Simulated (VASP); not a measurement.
A convergence study with VASP on CoSi2 (fluorite): one setting is varied, all else stays as given below, so the limit is that of these other settings.

```
CELL_PARAMETERS angstrom
      0.00000     2.68000     2.68000
      2.68000     0.00000     2.68000
      2.68000     2.68000     0.00000
ATOMIC_POSITIONS crystal
  Co 0.00000 0.00000 0.00000
  Si 0.25000 0.25000 0.25000
  Si 0.75000 0.75000 0.75000
```

All values below come from PBE GGA, VASP's PBE PAW potentials (set 64) (plane waves; VASP). The tightest run used: 550 eV cut-off, 15×15×15 Monkhorst-Pack mesh, first-order Methfessel-Paxton smearing of 0.10 eV, potentials Co Si.

```tsv
setting	E (eV/atom)	pressure (GPa)	irreducible k-points
1×1×1 mesh	0.9210	111.17	1
2×2×2 mesh	-6.5288	-1.02	2
3×3×3 mesh	-6.3672	-0.48	4
4×4×4 mesh	-6.4308	-0.02	10
5×5×5 mesh	-6.4226	0.20	10
```

Task: These are the cheaper rows. Estimate the results at 15×15×15 mesh, and how far the last row shown lies from them.

Result: 
| quantity | tightest run | last row shown is off by |
|---|---|---|
| E (eV/atom) | -6.4312 | 0.0086 |
| pressure (GPa) | -0.21 | 0.41 |

VASP warned of too few bands at 1×1×1 mesh.

The compound is CoSi2 in the fluorite structure. The cell was not relaxed at this level. The run is not spin-polarised, so no magnetic state was tried. The electron count is odd and the run is not spin-polarised, which forces a metal. At the 1×1×1 mesh the highest band is occupied, so that row would need more bands.
